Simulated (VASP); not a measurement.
# AuS in VASP: settings compared

AuS is run at these levels: PBE+U, PBE, r2SCAN; tasks: single point.

Program: VASP 6.6.1. These are calculated values, not measurements. Logs are shortened: lines on timing, memory, paths and dates and some standing lists are left out, and cuts for length are marked.

## 1. The cell of the first run

Symmetry: Fm-3m, No. 225, cubic system. Conventional cell: a = 5.264 Å, b = 5.264 Å, c = 5.264 Å, α = 90.00°, β = 90.00°, γ = 90.00°. Within 3.5 Å of Au (site symmetry m-3m) lie 6 S at 2.63 Å. Within 3.5 Å of S (site symmetry m-3m) lie 6 Au at 2.63 Å.

## 2. Single point, PBE+U

INCAR reads:

```
PREC     = Accurate       # precision mode
ENCUT    = 500            # plane-wave cutoff, eV
EDIFF    = 1E-6           # SCF threshold, eV
ISMEAR   = 0              # smearing method
SIGMA    = 0.05           # smearing width, eV
LREAL    = False          # projectors in reciprocal space
LASPH    = True           # aspherical terms in the spheres
NELM     = 200            # most SCF steps
ALGO     = Normal         # electronic algorithm
ISIF     = 2              # what is computed and relaxed
LWAVE    = False          # write WAVECAR
LCHARG   = False          # write CHGCAR
LMAXMIX  = 4              # l up to which the mixer works
LDAU     = True           # DFT+U
LDAUTYPE = 2            
LDAUL    = 2 -1           # shell
LDAUU    = 8 0            # U, eV
LDAUJ    = 0 0          
LDAUPRINT= 1            
GGA      = PE             # functional
NBANDS   = 16             # bands
GGA_COMPAT= False
```

KPOINTS reads:

```
Automatic mesh
0
Gamma
  12 12 12
```

POSCAR reads:

```
AuS
1.0
    0.0000000000      2.6318208702      2.6318208702
    2.6318208702      0.0000000000      2.6318208702
    2.6318208702      2.6318208702      0.0000000000
Au S
1 1
Direct
    0.5000000000      0.5000000000      0.5000000000
    0.0000000000      0.0000000000      0.0000000000
```

Potentials or basis: VASP PAW PBE potentials, release 64 (Au, S).

Started as:

```sh
$ cat potpaw_PBE.64/Au/POTCAR potpaw_PBE.64/S/POTCAR > POTCAR
$ mpirun -np 1 vasp_std > vasp.out
```

OUTCAR:

```text
PREC = Accurate
   ENCUT = 500
   EDIFF = 1E-6
   ISMEAR = 0
   LREAL = False
   LASPH = True
   NELM = 200
   ISIF = 2
   GGA = PE

 ion  position               nearest neighbor table
   1  0.500  0.500  0.500-   2 2.63   2 2.63   2 2.63   2 2.63   2 2.63   2 2.63
   2  0.000  0.000  0.000-   1 2.63   1 2.63   1 2.63   1 2.63   1 2.63   1 2.63

  LATTYP: Found a face centered cubic cell.
 ALAT       =     5.2636417404

  Lattice vectors:

 A1 = (   0.0000000000,   2.6318208702,   2.6318208702)
 A2 = (   2.6318208702,   0.0000000000,   2.6318208702)
 A3 = (   2.6318208702,   2.6318208702,   0.0000000000)

Analysis of symmetry for initial positions (statically):
=====================================================================
 Subroutine PRICEL returns:
 Original cell was already a primitive cell.

 Routine SETGRP: Setting up the symmetry group for a
 face centered cubic supercell.

 Subroutine GETGRP returns: Found 48 space group operations
 (whereof 48 operations were pure point group operations)
 out of a pool of 48 trial point group operations.

The static configuration has the point symmetry O_h .

Analysis of symmetry for dynamics (positions and initial velocities):
=====================================================================
 Subroutine PRICEL returns:
 Original cell was already a primitive cell.

 Routine SETGRP: Setting up the symmetry group for a
 face centered cubic supercell.

 Subroutine GETGRP returns: Found 48 space group operations
 (whereof 48 operations were pure point group operations)
 out of a pool of 48 trial point group operations.

The dynamic configuration has the point symmetry O_h .

 Subroutine INISYM returns: Found 48 space group operations
 (whereof 48 operations are pure point group operations),
 and found     1 'primitive' translations

----------------------------------------------------------------------------------------

                                     Primitive cell

  volume of cell :      36.4585

  direct lattice vectors                    reciprocal lattice vectors
[... 138 lines left out ...]
  0.0000  0.0000  0.0000  0.9367  0.0000
  0.0000 -0.0000  0.0000  0.0000  0.8965

spin component  2

  0.9367  0.0000 -0.0000  0.0000  0.0000
  0.0000  0.9367  0.0000  0.0000 -0.0000
 -0.0000  0.0000  0.8965  0.0000  0.0000
  0.0000  0.0000  0.0000  0.9367  0.0000
  0.0000 -0.0000  0.0000  0.0000  0.8965

 occupancies and eigenvectors

  o =  0.8965  v =  0.0000  0.0000 -1.0000  0.0000  0.0086  0.0000  0.0000  0.0000  0.0000  0.0000      0.0000  0.0000  0.0000  0.0000  0.0000  0.0000  0.0000  0.0000  0.0000  0.0000
  o =  0.8965  v =  0.0000  0.0000  0.0000  0.0000  0.0000  0.0000  0.0000 -1.0000  0.0000  0.0086      0.0000  0.0000  0.0000  0.0000  0.0000  0.0000  0.0000  0.0000  0.0000  0.0000
  o =  0.8965  v =  0.0000 -0.0000  0.0086  0.0000  1.0000  0.0000  0.0000  0.0000  0.0000  0.0000      0.0000  0.0000  0.0000  0.0000  0.0000  0.0000  0.0000  0.0000  0.0000  0.0000
  o =  0.8965  v =  0.0000  0.0000  0.0000  0.0000  0.0000  0.0000 -0.0000  0.0086  0.0000  1.0000      0.0000  0.0000  0.0000  0.0000  0.0000  0.0000  0.0000  0.0000  0.0000  0.0000
  o =  0.9367  v =  0.0000  0.0000  0.0000  0.0000  0.0000  0.0000  0.9991  0.0000 -0.0428  0.0000      0.0000  0.0000  0.0000  0.0000  0.0000  0.0000  0.0000  0.0000  0.0000  0.0000
  o =  0.9367  v =  0.0000  0.9991  0.0000 -0.0428  0.0000  0.0000  0.0000  0.0000  0.0000  0.0000      0.0000  0.0000  0.0000  0.0000  0.0000  0.0000  0.0000  0.0000  0.0000  0.0000
  o =  0.9367  v =  0.0000  0.0000  0.0000  0.0000  0.0000  0.0000 -0.0428 -0.0000 -0.9991  0.0000      0.0000  0.0000  0.0000  0.0000  0.0000  0.0000  0.0000  0.0000  0.0000  0.0000
  o =  0.9367  v =  0.0000 -0.0428 -0.0000 -0.9991  0.0000  0.0000  0.0000  0.0000  0.0000  0.0000      0.0000  0.0000  0.0000  0.0000  0.0000  0.0000  0.0000  0.0000  0.0000  0.0000
  o =  0.9367  v =  1.0000  0.0000  0.0000  0.0000  0.0000  0.0000  0.0000  0.0000  0.0000  0.0000      0.0000  0.0000  0.0000  0.0000  0.0000  0.0000  0.0000  0.0000  0.0000  0.0000
  o =  0.9367  v =  0.0000  0.0000  0.0000  0.0000  0.0000  1.0000  0.0000  0.0000  0.0000  0.0000      0.0000  0.0000  0.0000  0.0000  0.0000  0.0000  0.0000  0.0000  0.0000  0.0000

 number of electron      17.0000003 magnetization

 Free energy of the ion-electron system (eV)
  ---------------------------------------------------
  ext. energy  EPLUGINS =         0.00000000
  ---------------------------------------------------
  free energy    TOTEN  =        -3.33816217 eV

  energy without entropy =       -3.33585605  energy(sigma->0) =       -3.33700911

 E-fermi :   6.3802     XC(G=0): -11.1346

 val. band max:        6.3433387377   @ k =   0.5000   0.1667   0.0000
 cond. band min:       6.3813837908   @ k =  -0.4167   0.2500   0.0000
 fundamental gap:      0.0380450531
 Fermi energy:         6.3802224473

 k-point     1 :       0.0000    0.0000    0.0000
  band No.  band energies     occupation
      1      -7.4706      2.00000
      2       0.6271      2.00000
      3       0.6271      2.00000
      4       0.6271      2.00000
      5       0.8701      2.00000
      6       0.8701      2.00000
[... 433 lines left out ...]
      3      -0.1758      2.00000
      4       0.0213      2.00000
      5       1.2567      2.00000
      6       1.3321      2.00000
[... 8 lines left out ...]
     15      20.0705      0.00000
     16      21.7737      0.00000

 [... further k-points ...]

------------------------ aborting loop because EDIFF is reached ----------------------------------------

  FORCE on cell =-STRESS in cart. coord.  units (eV):
  Direction    XX          YY          ZZ          XY          YZ          ZX
  --------------------------------------------------------------------------------------
  -------------------------------------------------------------------------------------
  Total       -0.1011133     -0.1011133     -0.1011133     -0.0000000      0.0000000     -0.0000000
  in kB       -4.4434473     -4.4434473     -4.4434473     -0.0000000      0.0000000     -0.0000000
  external PRESSURE =      -4.4434473 kB  Pullay stress =       0.0000000 kB

 VOLUME and BASIS-vectors are now :
 -----------------------------------------------------------------------------
  energy-cutoff  :      500.00
  volume of cell :       36.46
      direct lattice vectors                 reciprocal lattice vectors
     0.000000000  2.631820870  2.631820870    -0.189982535  0.189982535  0.189982535
     2.631820870  0.000000000  2.631820870     0.189982535 -0.189982535  0.189982535
     2.631820870  2.631820870  0.000000000     0.189982535  0.189982535 -0.189982535

 POSITION                                       TOTAL-FORCE (eV/Angst)
 -----------------------------------------------------------------------------------
      2.63182      2.63182      2.63182        -0.000000     -0.000000     -0.000000
      0.00000      0.00000      0.00000         0.000000      0.000000      0.000000
 -----------------------------------------------------------------------------------
    total drift:                                0.000000      0.000000      0.000000

  FREE ENERGIE OF THE ION-ELECTRON SYSTEM (eV)
  ---------------------------------------------------
  free  energy   TOTEN  =        -3.3381621673 eV

  energy  without entropy=       -3.3358560467  energy(sigma->0) =       -3.33700911
```

stdout:

```text
POSCAR found type information on POSCAR AuS
 POSCAR found :  2 types and       2 ions
 scaLAPACK will be used
 LDA part: xc-table for (Slater+PW92), standard interpolation
 POSCAR, INCAR and KPOINTS ok, starting setup
 FFT: planning ... GRIDC
 FFT: planning ... GRID_SOFT
 FFT: planning ... GRID
 WAVECAR not read
 entering main loop
```

It took 27 s on 1 thread of Intel Xeon 8481C, shared host; peak memory 0.18 GiB.

What came out:

* Free energy: -3.3382 eV
* Pressure: -0.4 GPa
* Band gap on the k mesh: zero (an odd number of electrons rules out a gap without spin polarisation)

Levels at points of the mesh, in eV from the Fermi level:
| k point | band 6 | band 7 | band 8 | band 9 | band 10 | band 11 | band 12 | band 13 |
| --- | --- | --- | --- | --- | --- | --- | --- | --- |
| (0.00, 0.00, 0.00) | -5.51 | -1.16 | -1.16 | -1.16 | 1.62 | 10.74 | 10.74 | 10.74 |
| (0.50, 0.00, 0.00) | -5.09 | -3.82 | 1.27 | 1.27 | 4.19 | 7.02 | 7.02 | 8.00 |
| (0.50, 0.50, 0.00) | -4.64 | -3.66 | -2.50 | -2.50 | 0.60 | 7.86 | 10.98 | 13.43 |

Eigenvalues of the final occupation matrices:
```
    site  spin  trace               eigenvalues
site 1 d     1   4.60  0.90 0.90 0.94 0.94 0.94
site 1 d     2   4.60  0.90 0.90 0.94 0.94 0.94
```

Caveat: spin-orbit coupling is left out, which moves the levels of the heavy elements; an odd number of electrons without spin polarisation forces a metal; a magnetic or distorted state may lie lower; U without spin polarisation on a metal has little footing.

## 3. Single point, PBE (20.05 Å³/atom)

This run uses another cell than the first one, of 20.05 Å³/atom.

INCAR reads:

```
SYSTEM = AuS
  PREC = Accurate
  ENCUT = 500
  EDIFF = 1E-6
  ISMEAR = 0
  SIGMA = 0.05
  LREAL = .False.
  LASPH = .True.
  NELM = 120
  ALGO = Normal
  ISIF = 2
  LWAVE = .False.
  LCHARG = .False.
  GGA = PE
  NBANDS = 16
  GGA_COMPAT = .False.
```

KPOINTS reads:

```
Automatic mesh
0
Gamma
  12 12 12
  0 0 0
```

POSCAR reads:

```
AuS
1.0
    0.0000000000      2.7167763518      2.7167763518
    2.7167763518      0.0000000000      2.7167763518
    2.7167763518      2.7167763518      0.0000000000
Au S
1 1
Direct
    0.5000000000      0.5000000000      0.5000000000
    0.0000000000      0.0000000000      0.0000000000
```

Potentials or basis: VASP PAW PBE potentials, release 64 (Au, S).

Started as:

```sh
$ cat potpaw_PBE.64/Au/POTCAR potpaw_PBE.64/S/POTCAR > POTCAR
$ mpirun -np 1 vasp_std > vasp.out
```

Run time: 76 s. Hardware: 1 thread of Intel Xeon 8481C, shared host; peak memory 0.18 GiB.

The run converged. Its results:

```yaml
Free_energy: -6.8561 eV
Pressure: -7.8 GPa
Band_gap_on_the_k_mesh: zero (an odd number of electrons rules out a gap without spin polarisation)
```

Levels at points of the mesh, in eV from the Fermi level:
| k point | band 5 | band 6 | band 7 | band 8 | band 9 | band 10 | band 11 | band 12 | band 13 | band 14 |
| --- | --- | --- | --- | --- | --- | --- | --- | --- | --- | --- |
| (0.00, 0.00, 0.00) | -3.70 | -3.70 | -1.47 | -1.47 | -1.47 | 0.35 | 10.52 | 10.52 | 10.52 | 11.09 |
| (0.50, 0.00, 0.00) | -3.09 | -3.09 | -2.59 | 1.19 | 1.19 | 3.62 | 6.31 | 6.31 | 6.32 | 12.52 |
| (0.50, 0.50, 0.00) | -2.90 | -2.90 | -2.68 | -2.68 | -2.40 | -0.32 | 7.82 | 9.73 | 11.87 | 11.87 |

Caveat: the cell stands under tension; spin-orbit coupling is left out, which moves the levels of the heavy elements; an odd number of electrons without spin polarisation forces a metal; a magnetic or distorted state may lie lower.

## 4. Single point, r2SCAN

POSCAR reads:

```
AuS
1.0
    0.0000000000      2.6318208702      2.6318208702
    2.6318208702      0.0000000000      2.6318208702
    2.6318208702      2.6318208702      0.0000000000
Au S
1 1
Direct
    0.5000000000      0.5000000000      0.5000000000
    0.0000000000      0.0000000000      0.0000000000
```

INCAR.step1 reads:

```
SYSTEM = AuS
PREC = Accurate
ENCUT = 550
ISMEAR = 0
SIGMA = 0.05
LREAL = .FALSE.
LASPH = .TRUE.
NELM = 120
NBANDS = 16
GGA = PE
ALGO = Normal
EDIFF = 1E-5
LWAVE = .TRUE.
LCHARG = .FALSE.
GGA_COMPAT = .FALSE.
```

INCAR.step2 reads:

```
SYSTEM = AuS
PREC = Accurate
ENCUT = 550
EDIFF = 1E-6
ISMEAR = 0
SIGMA = 0.05
LREAL = .FALSE.
LASPH = .TRUE.
NELM = 120
ALGO = Normal
ISIF = 2
LWAVE = .FALSE.
LCHARG = .FALSE.
METAGGA = R2SCAN
LMIXTAU = .TRUE.
NBANDS = 16
ISTART = 1
GGA_COMPAT = .FALSE.
```

KPOINTS reads:

```
regular mesh
0
G
  12 12 12
  0 0 0
```

Started as:

```sh
$ cat potpaw_PBE.64/Au/POTCAR potpaw_PBE.64/S/POTCAR > POTCAR
$ cp INCAR.step1 INCAR
$ mpirun -np 1 vasp_std > vasp.out
$ cp INCAR.step2 INCAR
$ mpirun -np 1 vasp_std > vasp.out
```

Wall time 78 s (1 thread of Intel Xeon 8481C, shared host); peak memory 0.19 GiB.

It converged, with:

```yaml
Free_energy: -58.2817 eV
Pressure: -2.1 GPa
Band_gap_on_the_k_mesh: zero (an odd number of electrons rules out a gap without spin polarisation)
```

Levels at points of the mesh, in eV from the Fermi level:
```
           k point  band 6  band 7  band 8  band 9  band 10  band 11  band 12  band 13
(0.00, 0.00, 0.00)   -4.42   -1.89   -1.89   -1.89     1.09    11.12    11.12    11.12
(0.50, 0.00, 0.00)   -3.68   -3.07    1.43    1.43     3.80     6.50     6.50     7.59
(0.50, 0.50, 0.00)   -3.44   -3.31   -3.31   -2.64    -0.28     8.22    10.97    13.32
```

Caveat: the PAW data sets were made with another functional, which shifts forces and pressure a little; spin-orbit coupling is left out, which moves the levels of the heavy elements; an odd number of electrons without spin polarisation forces a metal; a magnetic or distorted state may lie lower.

[end of part 1 of 2]

The gap in the log of VASP goes by the Fermi energy; the results here count the filled bands.